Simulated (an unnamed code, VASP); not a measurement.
**Hf3WS2 (an interface model): VASP beside the unnamed code**

INCAR

```
SYSTEM = Hf3WS2
PREC = Accurate
ENCUT = 520
EDIFF = 1E-6
ISMEAR = 1
SIGMA = 0.1
LREAL = .False.
LASPH = .True.
NELM = 100
ALGO = Fast
ISIF = 2
LWAVE = .False.
LCHARG = .False.
LDIPOL = .True.
IDIPOL = 3
DIPOL = 0.5 0.5 0.518
GGA = PS
IVDW = 13
IBRION = 2
NSW = 80
EDIFFG = -0.08
```

KPOINTS

```
Automatic mesh
0
Gamma
  8 8 1
  0 0 0
```

The input POSCAR:

```
Hf3WS2
1.0
    3.1305377888      0.0000000000      0.0000000000
   -1.5652688944      2.7111252230      0.0000000000
    0.0000000000      0.0000000000     25.0153358397
Hf S W
3 2 1
Selective dynamics
Direct
    0.6666670000      0.3333330000      0.2798283439  F F F
    0.3333330000      0.6666670000      0.3792740573  T T T
    0.6666670000      0.3333330000      0.4787197708  T T T
    0.6666670000      0.3333330000      0.5946486561  T T T
    0.6666670000      0.3333330000      0.7201716561  T T T
    0.0000000000      1.0000000000      0.6574101561  T T T
```

Input for the unnamed code:

```yaml
crystal:
  lattice:
    - [3.1305377888, 0.0, 0.0]
    - [-1.5652688944, 2.711125223, 0.0]
    - [0.0, 0.0, 25.0153358397]
  atoms:
    - { symbol: Hf, position: [0.666667, 0.333333, 0.2798283439] }
    - { symbol: Hf, position: [0.333333, 0.666667, 0.3792740573] }
    - { symbol: Hf, position: [0.666667, 0.333333, 0.4787197708] }
    - { symbol: S, position: [0.666667, 0.333333, 0.5946486561] }
    - { symbol: W, position: [0.0, 1.0, 0.6574101561] }
    - { symbol: S, position: [0.666667, 0.333333, 0.7201716561] }
basis:
  ecutwfc: 420
kpoints:
  mp_grid: { grid: [8, 8, 1] }
hamiltonian:
  xc: pbesol
  dispersion: d4
scf:
  occupations: { method: methfessel_paxton, width: 0.1 }
  n_extra_bands: 8
  max_iter: 160
output:
  forces: true
  eigenvalues: true
relax:
  adjacent_minimum: "off"
  f_tol: 0.08
  max_steps: 60
  constraints: [{ sites: [0] }]
efield:
  axis: 3
  dipole_correction: true
```

The cell was built by a generator and needn't be a form met in nature.

Alike in both runs: task relaxation of the atoms; functional PBEsol; dispersion D4; k mesh 8 × 8 × 1; occupations methfessel-paxton of order 1, width 0.1 eV; no spin polarisation.

|  | VASP | unnamed code |
| --- | --- | --- |
| version | VASP 6.6.1 | unnamed code |
| potentials or method | VASP PAW PBE potentials, release 64 (Hf_pv, S, W_sv) | scalar-relativistic, plane waves, PAW |
| plane-wave cutoff (eV) | 520 | 420 |
| valence electrons in the cell | 56 | 104 |

The unnamed code gave:

- gap on the k mesh at the Fermi level, each at its own relaxed structure (eV): none
- energy change over the relaxation (meV/atom): -22

Which values does VASP return?

gap on the k mesh at the Fermi level, each at its own relaxed structure (eV): none; energy change over the relaxation (meV/atom): -23.

A gap of «none» marks a metal or a gap that the smearing closes. The two sets of potentials don't hold the same shells in valence. The unnamed code warned: «structure_snapped_to_symmetry».

 The runs have no spin-orbit coupling, so splittings on Hf, W are missing.

Run times:

|  | VASP | unnamed code |
| --- | --- | --- |
| wall time | not given | 21 s |
| run on | 1 core | 2 threads |
| processor | Intel Xeon Platinum 8259CL (Skylake/Cascade Lake) | Intel Xeon Platinum 8488C (Sapphire Rapids) |
| launch command | `mpirun -np 1 vasp_std > vasp.out` | `dft run input.yaml --threads 2 --pin off --max-ram 5120MiB --backend cpu --events-out ev --progress --plain --runs-dir out` |

Each time is that of a single run on a host shared with other jobs, which can slow it. The unnamed code's time covers its whole relaxation, of 4 steps. The unnamed code was a development build. These times show the scale of the cost.
